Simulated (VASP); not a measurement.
Consider the following.

```
O2Si
1.0
    4.23304     0.00000     0.00000
    0.00000     4.23304     0.00000
    0.00000     0.00000     2.69333
Si O
2 4
Direct
  0.00000   0.00000   0.00000
  0.50000   0.50000   0.50000
  0.30681   0.30681   0.00000
  0.80681   0.19319   0.50000
  0.19319   0.80681   0.50000
  0.69319   0.69319   0.00000
```

These are PBE GGA, VASP's PBE PAW potentials (set 64) (plane waves; VASP) values and carry that method's errors. Settings: 600 eV cut-off, 8×8×12 Γ-centred mesh, Gaussian smearing of 0.050 eV, potentials Si O.

Each row applies one change to this cell, which was relaxed at other settings and keeps the small stress of the first row; at a fixed cut-off the stress holds a Pulay part, so it need not integrate to ΔE exactly. Stress is in GPa, positive when the cell is compressed; gaps are those on the k-mesh, and 0.00 means metallic.

```
change                                            ΔE (meV/atom)     σxx     σyy     σzz  largest shear component, with its sign (GPa)  largest force (eV/Å)  gap (eV)
------------------------------------------------  -------------  ------  ------  ------  --------------------------------------------  --------------------  --------
none                                                        0.0   -0.32   -0.32   -0.35                                          0.00                 0.001      5.02
isotropic strain of +0.5 % with the ions relaxed            1.3   -3.83   -3.83   -5.42                                          0.00                 0.000      4.78
isotropic strain of -0.5 % with the ions relaxed            1.9    3.49    3.49    5.01                                          0.00                 0.000      5.26
isotropic strain of +1.0 % with the ions relaxed            5.6   -7.03   -7.03  -10.22                                          0.00                 0.000      4.56
isotropic strain of -1.0 % with the ions relaxed            7.0    7.63    7.63   10.67                                          0.00                 0.001      5.50
isotropic strain of +1.5 % with the ions relaxed            ___     ___     ___     ___                                           ___                   ___       ___
isotropic strain of -1.5 % with the ions relaxed           15.7   12.13   12.13   16.65                                          0.00                 0.001      5.76
isotropic strain of +2.0 % with the ions relaxed           22.6  -12.62  -12.62  -19.06                                          0.00                 0.000      4.12
isotropic strain of -2.0 % with the ions relaxed            ___     ___     ___     ___                                           ___                   ___       ___
isotropic strain of +2.5 % with the ions relaxed           34.9  -15.04  -15.04  -23.13                                          0.00                 0.000      3.90
isotropic strain of -2.5 % with the ions relaxed           44.2   22.24   22.24   29.66                                          0.00                 0.001      6.28
isotropic strain of +3.0 % with the ions relaxed           49.6  -17.23  -17.23  -26.97                                          0.00                 0.000      3.70
isotropic strain of -3.0 % with the ions relaxed           64.5   27.91   27.91   36.72                                          0.00                 0.000      6.55
```

**Question.** Fill in the missing entries.

**Answer.** 
- isotropic strain of +1.5 % with the ions relaxed, ΔE (meV/atom): 12.8
- isotropic strain of +1.5 % with the ions relaxed, σxx: -9.96
- isotropic strain of +1.5 % with the ions relaxed, σyy: -9.96
- isotropic strain of +1.5 % with the ions relaxed, σzz: -14.76
- isotropic strain of +1.5 % with the ions relaxed, largest shear component, with its sign (GPa): 0.00
- isotropic strain of +1.5 % with the ions relaxed, largest force (eV/Å): 0.000
- isotropic strain of +1.5 % with the ions relaxed, gap (eV): 4.33
- isotropic strain of -2.0 % with the ions relaxed, ΔE (meV/atom): 28.0
- isotropic strain of -2.0 % with the ions relaxed, σxx: 16.99
- isotropic strain of -2.0 % with the ions relaxed, σyy: 16.99
- isotropic strain of -2.0 % with the ions relaxed, σzz: 22.97
- isotropic strain of -2.0 % with the ions relaxed, largest shear component, with its sign (GPa): 0.00
- isotropic strain of -2.0 % with the ions relaxed, largest force (eV/Å): 0.001
- isotropic strain of -2.0 % with the ions relaxed, gap (eV): 6.02

Failed runs are left out, and for metals the shear rows, which the mesh's noise covers.

The compound is SiO2 in the rutile structure, stishovite, a high-pressure form.
